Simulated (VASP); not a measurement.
Here is a VASP 6.6.1 calculation.

Contents of INCAR:

```
SYSTEM = Zr2NF2
PREC     = Accurate       ! precision mode
ENCUT    = 520            ! plane-wave cutoff, eV
EDIFF    = 1E-6           ! SCF threshold, eV
ISMEAR   = 0              ! smearing method
SIGMA    = 0.1            ! smearing width, eV
LREAL    = .False.        ! projectors in reciprocal space
LASPH    = .True.         ! aspherical terms in the spheres
NELM     = 100            ! most SCF steps
ALGO     = Normal         ! electronic algorithm
ISIF     = 2              ! what is computed and relaxed
LWAVE    = .False.        ! write WAVECAR
LCHARG   = .False.        ! write CHGCAR
LDIPOL   = .True.       
IDIPOL   = 3            
DIPOL    = 0.5 0.5 0.500
GGA      = PE             ! functional
IVDW     = 12             ! dispersion correction
NBANDS   = 30             ! bands
```

The input KPOINTS:

```
regular mesh
0
Gamma
  9 9 1
  0 0 0
```

File POSCAR:

```
Zr2NF2
1.0
    3.1221931402      0.0000000000      0.0000000000
   -1.5610965701      2.7038985749      0.0000000000
    0.0000000000      0.0000000000     34.0000000000
Zr N F
2 1 2
Direct
    0.3333333333      0.6666666667      0.5397498072
    0.6666666667      0.3333333333      0.4602501928
    0.0000000000      0.0000000000      0.5000000000
    0.0000000000      0.0000000000      0.5809807505
    0.0000000000      0.0000000000      0.4190192495
```

Potentials or basis: VASP PAW PBE potentials, release 64 (Zr_sv, N, F).

Command:

```console
$ cat potpaw_PBE.64/Zr_sv/POTCAR potpaw_PBE.64/N/POTCAR potpaw_PBE.64/F/POTCAR > POTCAR
$ mpirun -np 1 vasp_std > vasp.out
```

Q: Estimate the largest force.

A: 0.025 eV/Å.

Q: Predict the band gap on the k mesh.

A: None (metal or under the smearing width).

Q: What does it give for the dispersion energy per atom?

A: -0.216 eV.

Forces in eV/Å, atoms in the order of the input:
```
Zr   0.000  0.000  0.002
Zr   0.000  0.000 -0.002
N    0.000  0.000  0.000
F    0.000  0.000  0.025
F    0.000  0.000 -0.025
```

Caveat: an odd number of electrons without spin polarisation forces a metal; a magnetic or distorted state may lie lower.

Time and hardware: the PBE+D3(BJ) single point behind this (5 atoms in its input) took 3.5 min on one MPI rank of AMD EPYC 7R43 (Zen 3). The host was shared with other jobs, which can slow a run.
